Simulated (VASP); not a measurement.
OSZICAR of a VASP run on Li2S (antifluorite):

File OSZICAR:
```
       N       E                     dE             d eps       ncg     rms          rms(c)
DAV:   1     0.432121984251E+02    0.43212E+02   -0.60165E+03   320   0.130E+03
DAV:   2    -0.702220077761E+01   -0.50234E+02   -0.48737E+02   420   0.221E+02
DAV:   3    -0.124844009237E+02   -0.54622E+01   -0.54479E+01   548   0.575E+01
DAV:   4    -0.126634267262E+02   -0.17903E+00   -0.17892E+00   498   0.124E+01
DAV:   5    -0.126682766296E+02   -0.48499E-02   -0.48492E-02   454   0.162E+00    0.364E+00
DAV:   6    -0.123940806024E+02    0.27420E+00   -0.57128E-01   348   0.344E+00    0.267E+00
DAV:   7    -0.123705924631E+02    0.23488E-01   -0.17414E-01   460   0.209E+00    0.152E+00
DAV:   8    -0.123749667167E+02   -0.43743E-02   -0.27781E-02   426   0.124E+00    0.478E-01
DAV:   9    -0.123744253372E+02    0.54138E-03   -0.22096E-03   430   0.271E-01    0.197E-01
DAV:  10    -0.123746947327E+02   -0.26940E-03   -0.55604E-04   356   0.172E-01    0.931E-02
DAV:  11    -0.123746947566E+02   -0.23935E-07   -0.30325E-05   438   0.533E-02    0.277E-02
DAV:  12    -0.123746961937E+02   -0.14370E-05   -0.64954E-06   384   0.200E-02    0.152E-02
DAV:  13    -0.123746959765E+02    0.21717E-06   -0.75227E-07   444   0.839E-03    0.384E-03
DAV:  14    -0.123746959284E+02    0.48131E-07   -0.62203E-08   232   0.268E-03
   1 F= -.12374696E+02 E0= -.12374696E+02  d E =-.683663E-27
```

Problem. Which electronic solver shows in the log?

Solution. It is blocked Davidson (ALGO = Normal, or the opening steps of other solvers). The INCAR had ALGO = Normal.

Problem. Can the final energy be trusted as converged?

Solution. Self-consistency was reached. It stopped with EDIFF = 1E-7, NELM = 100 (PBEsol GGA, plane waves, VASP's PBE PAW potentials (set 64)).

The compound is Li2S in the antifluorite structure. This cell was strained or had an atom moved on purpose.
